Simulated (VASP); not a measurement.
Input:

```
Ru
1.0
    1.33826    -2.31793     0.00000
    1.33826     2.31793     0.00000
    0.00000     0.00000     4.22084
Ru
2
Direct
  0.33333   0.66667   0.25000
  0.66667   0.33333   0.75000
```

Level of theory: LDA (Ceperley-Alder, Perdew-Zunger), VASP's LDA PAW potentials (set 64) (plane waves; VASP). Run with 480 eV cut-off, 18×18×10 Γ-centred mesh, first-order Methfessel-Paxton smearing of 0.10 eV, potentials Ru_pv.

Each row applies one change to this cell, which was relaxed at other settings and keeps the small stress of the first row; at a fixed cut-off the stress holds a Pulay part, so it need not integrate to ΔE exactly. Stress is in GPa, positive when the cell is compressed.

```tsv
change	ΔE (meV/atom)	σxx	σyy	σzz	largest shear component, with its sign (GPa)	largest force (eV/Å)
none	0.0	0.35	0.35	1.61	0.00	0.000
isotropic strain of +0.5 %	2.2	-4.87	-4.87	-4.01	0.00	0.000
isotropic strain of -0.5 %	[?]	[?]	[?]	[?]	[?]	[?]
isotropic strain of +1.0 %	10.9	-9.70	-9.70	-9.20	0.00	0.000
isotropic strain of -1.0 %	16.3	12.09	12.09	14.21	0.00	0.000
isotropic strain of +1.5 %	25.7	-14.15	-14.15	-13.98	0.00	0.000
isotropic strain of -1.5 %	[?]	[?]	[?]	[?]	[?]	[?]
isotropic strain of +2.0 %	46.1	-18.26	-18.26	-18.40	0.00	0.000
isotropic strain of -2.0 %	63.3	25.73	25.73	28.87	0.00	0.000
isotropic strain of +2.5 %	72.0	-22.05	-22.05	-22.48	0.00	0.000
isotropic strain of -2.5 %	99.3	33.33	33.33	37.04	0.00	0.000
isotropic strain of +3.0 %	103.0	-25.52	-25.52	-26.23	0.00	0.000
isotropic strain of -3.0 %	144.3	41.50	41.50	45.83	0.00	0.000
```

Task: Complete the blanks.

Result: 
- isotropic strain of -1.5 %, ΔE (meV/atom): 35.8
- isotropic strain of -1.5 %, σxx: 18.65
- isotropic strain of -1.5 %, σyy: 18.65
- isotropic strain of -1.5 %, σzz: 21.26
- isotropic strain of -1.5 %, largest shear component, with its sign (GPa): 0.00
- isotropic strain of -1.5 %, largest force (eV/Å): 0.000
- isotropic strain of -0.5 %, ΔE (meV/atom): 4.6
- isotropic strain of -0.5 %, σxx: 6.00
- isotropic strain of -0.5 %, σyy: 6.00
- isotropic strain of -0.5 %, σzz: 7.67
- isotropic strain of -0.5 %, largest shear component, with its sign (GPa): 0.00
- isotropic strain of -0.5 %, largest force (eV/Å): 0.000

Failed runs are left out, and for metals the shear rows, which the mesh's noise covers.

The compound is Ru in the hcp structure.
